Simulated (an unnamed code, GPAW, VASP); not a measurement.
One structure in several programs: BaIn4 (I4/mmm, 5 atoms in the cell)

Self-consistent single point.

```xyz
5
Lattice="-2.5732 2.5732 6.1738 2.5732 -2.5732 6.1738 2.5732 2.5732 -6.1738" Properties=species:S:1:pos:R:3 pbc="T T T"
Ba     0.0000     0.0000     0.0000
In     0.0000     2.5732     3.0869
In     2.5732     0.0000     3.0869
In     0.0000     0.0000     7.6283
In     0.0000     0.0000     4.7194
```

Shared settings, as the unnamed code writes them: kpoints.mp_grid.grid = 6 6 6; scf.occupations.method = gaussian; scf.occupations.width = 0.02 Ry. Potentials and cutoffs stand in the table.

```tsv
code	model	pressure (GPa)	largest force (eV/Å)	cutoff
GPAW	PBEsol, GPAW PAW datasets PBEsol (made by gpaw-setup)	-3.56	0.099	600 eV
VASP	PBEsol, VASP's PBE PAW potentials (set 64)	-3.59	0.096	300 eV
unnamed code	PBEsol, PAW files made with PBE	-3.38	0.089	default
```

The spread over the programs that give each value: pressure within 0.21 GPa; largest force within 0.010 eV/Å.

The unnamed code's pressure is given at a fixed set of plane waves, as the other plane-wave codes print theirs.

On the base mesh (5 5 5) the same programs gave: GPAW pressure -3.61 GPa; the unnamed code pressure -3.42 GPa; VASP pressure -3.64 GPa. The largest force isn't converged with the mesh: on 5 5 5 it was 0.065 eV/Å in GPAW, 0.059 eV/Å in the unnamed code and 0.066 eV/Å in VASP, so it shifts more between these meshes than between the programs.

VASP's run is marked for a possible Pulay error in its stress at this cutoff; no cutoff test was made.

The starting cell comes from a database of computed structures (which also holds hypothetical and non-ambient phases and stackings), without a prior relaxation at this level. Its lattice was rescaled by a random factor within 2.5 % of one.

Left out of this page: Quantum ESPRESSO and SIESTA (not drawn, or without a comparable value); CP2K (on another mesh).

Keys are those of the unnamed code.
